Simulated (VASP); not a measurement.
Calculation: PBE GGA, VASP's PBE PAW potentials (set 64) (plane waves; VASP).

Input for VASP

### KPOINTS
```
Automatic mesh
0
Gamma
14 14 14
0 0 0
```

File POSCAR:
```
In
1
   -1.6058150000     1.6233970000     2.4289540000
    1.6058150000    -1.6233970000     2.4289540000
    1.6058150000     1.6233970000    -2.4289540000
In
1
Direct
  0.0000000000   0.0000000000   0.0000000000
```

INCAR:
```
! general
SYSTEM   =  In
PREC     =  Accurate
ENCUT    =  400   ! plane-wave cut-off (eV)
LREAL    =  .FALSE.   ! projection in real space or not
LASPH    =  .TRUE.

! electronic loop
EDIFF    =  1E-6
NELM     =  100
ALGO     =  Normal   ! blocked Davidson
IMIX     =  1
AMIX     =  1.0
BMIX     =  3.0
LMAXMIX  =  4

! smearing
ISMEAR   =  1
SIGMA    =  0.1   ! width (eV)

! functional
GGA      =  PE   ! PBE

! ions
ISIF     =  2

! output
LWAVE    =  .FALSE.
LCHARG   =  .FALSE.
```

POTCAR, in this order: In_d (PBE.64 set). Program: vasp_std.

### Question
What will the output report for the number of irreducible k-points (NKPTS), number of bands (NBANDS), largest plane-wave count, number of space-group operations, FFT grid (NGX, NGY, NGZ)?

### Answer

```json
{
  "number of irreducible k-points (NKPTS)": "428",
  "number of bands (NBANDS)": "10",
  "largest_plane_wave_count": "478",
  "number_of_space_group_operations": "8",
  "FFT grid (NGX, NGY, NGZ)": "24 × 24 × 24"
}
```

The crystal is In in a slightly distorted bct structure: the cell is body-centred orthorhombic (Immm), which leaves 8 symmetry operations. The cell was not relaxed at this level. The run is one of a series of settings (AMIX = 1.0, BMIX = 3.0, IMIX = 1 against the base run), some of them coarse on purpose.
